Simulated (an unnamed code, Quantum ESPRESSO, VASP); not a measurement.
## Code comparison for TiAl (P1, 2 atoms in the cell)

Self-consistent single point.

```
CELL_PARAMETERS angstrom
      2.83000     0.00000     0.00000
      0.00000     2.83000     0.00000
      0.00000     0.00000     4.07000
ATOMIC_POSITIONS crystal
  Ti 0.00372 0.98463 0.01185
  Al 0.49628 0.51537 0.48815
```

All programs got the same cell, k-point mesh and kind of occupations (in the unnamed code's words: kpoints.mp_grid.grid = 8 8 6; scf.occupations.method = fermi_dirac; scf.occupations.width = 0.136 eV); potentials, basis and cutoffs are each program's usual ones.

```csv
code,model,pressure (GPa),largest force (eV/Å),cutoff
Quantum ESPRESSO,"PBE, SSSP 1.1.2 efficiency (PBE) pseudopotentials",0.34,0.698,50 Ry
VASP,"PBE, VASP's PBE PAW potentials (set 64)",0.21,0.697,300 eV
unnamed code,"PBE, default PAW files",0.31,0.694,default
```

The spread over the programs that give each value: pressure within 0.13 GPa; largest force within 0.004 eV/Å.

The starting cell has typed, rounded lattice constants, without a prior relaxation at this level. Its atoms were displaced at random from the sites of space group no. 123. On the unnamed code's run: Spin polarisation is off.

Q: Why do the programs differ, and what cannot be compared?

A: Differences of this kind can come from the potentials, where these differ, and from what each basis and cutoff leave unconverged. The zero of total energies and Fermi levels follows the potentials and each program's conventions, so they are not compared here. The unnamed code's pressure is given at a fixed set of plane waves, as the other plane-wave codes print theirs; with its correction for the finite basis it is 0.36 GPa.

VASP's run is marked for a possible Pulay error in its stress at this cutoff; no cutoff test was made.

Left out of this page: ABINIT, GPAW, CP2K, Elk, FLEUR and SIESTA (not drawn, or without a comparable value).

The unnamed code is an electronic-structure program.

Keys are those of the unnamed code.
